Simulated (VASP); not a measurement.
Data:

```
CELL_PARAMETERS angstrom
      0.00000     2.12000     2.12000
      2.12000     0.00000     2.12000
      2.12000     2.12000     0.00000
ATOMIC_POSITIONS crystal
  Ti 0.00000 0.00000 0.00000
  N  0.50000 0.50000 0.50000
```

These are revTPSS meta-GGA, VASP's PBE PAW potentials (set 64) (plane waves; VASP) values and carry that method's errors. Settings: 520 eV cut-off, 17×17×17 Γ-centred mesh, tetrahedra with Blöchl corrections, potentials Ti_sv N.

### Question
The job: TiN (rock salt), 2 atoms, revTPSS, static run, 520 eV, 17×17×17 Γ-centred mesh. Roughly how much core time does it take on a busy server core?

### Answer
About 8 core-minutes (one run on a shared machine, a rough figure). It had 165 irreducible k-points, 12 bands, up to 533 plane waves and 23 electronic steps.

The compound is TiN in the rock salt structure. The cell was not relaxed at this level. The electron count is odd and the run is not spin-polarised, which forces a metal.
